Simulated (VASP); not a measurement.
```
CELL_PARAMETERS angstrom
     -1.60817     1.60817     3.93391
      1.60817    -1.60817     3.93391
      1.60817     1.60817    -3.93391
ATOMIC_POSITIONS crystal
  Si 0.66490 0.66490 0.00000
  Si 0.33510 0.33510 0.00000
  Mo 0.00000 0.00000 0.00000
```

These are PBE GGA, VASP's PBE PAW potentials (set 64) (plane waves; VASP) values and carry that method's errors. Run with 480 eV cut-off, 12×12×12 Γ-centred mesh, first-order Methfessel-Paxton smearing of 0.10 eV, potentials Si Mo_sv.

Each row applies one change to this cell, which was relaxed at other settings and keeps the small stress of the first row; at a fixed cut-off the stress holds a Pulay part, so it need not integrate to ΔE exactly. Stress is in GPa, positive when the cell is compressed.

| change | ΔE (meV/atom) | σxx | σyy | σzz | largest shear component, with its sign (GPa) | largest force (eV/Å) |
|---|---|---|---|---|---|---|
| none | 0.0 | 0.29 | 0.29 | 0.55 | 0.00 | 0.013 |
| biaxial strain of +4.0 % in the xz plane | 62.1 | -15.81 | -6.28 | -18.37 | 0.00 | 0.209 |
| atom 3 (Mo) moved by 0.075 Å along y | 8.8 | 0.87 | 0.60 | 0.82 | 0.00 | 0.702 |
| uniaxial strain of +4.0 % along x | [?] | [?] | [?] | [?] | [?] | [?] |
| atom 3 (Mo) moved by -0.050 Å along z | [?] | [?] | [?] | [?] | [?] | [?] |
| isotropic strain of +4.0 % | 106.9 | -17.79 | -17.79 | -19.92 | 0.00 | 0.241 |
| isotropic strain of -1.5 % with the ions relaxed | 20.2 | 10.17 | 10.17 | 11.87 | 0.00 | 0.001 |
| uniaxial strain of +1.0 % along x | 1.4 | -3.55 | -0.79 | -0.35 | 0.00 | 0.009 |
| biaxial strain of +0.5 % in the yz plane | 0.7 | -0.70 | -2.11 | -2.32 | 0.00 | 0.013 |

### Question
Some entries are withheld; supply them.

### Answer

- uniaxial strain of +4.0 % along x, ΔE (meV/atom): 23.4
- uniaxial strain of +4.0 % along x, σxx: -13.73
- uniaxial strain of +4.0 % along x, σyy: -3.68
- uniaxial strain of +4.0 % along x, σzz: -2.70
- uniaxial strain of +4.0 % along x, largest shear component, with its sign (GPa): 0.00
- uniaxial strain of +4.0 % along x, largest force (eV/Å): 0.067
- atom 3 (Mo) moved by -0.050 Å along z, ΔE (meV/atom): 5.2
- atom 3 (Mo) moved by -0.050 Å along z, σxx: 0.43
- atom 3 (Mo) moved by -0.050 Å along z, σyy: 0.43
- atom 3 (Mo) moved by -0.050 Å along z, σzz: 0.94
- atom 3 (Mo) moved by -0.050 Å along z, largest shear component, with its sign (GPa): 0.00
- atom 3 (Mo) moved by -0.050 Å along z, largest force (eV/Å): 0.629

Failed runs are left out, and for metals the shear rows, which the mesh's noise covers.

The compound is MoSi2 in the MoSi2 type structure.
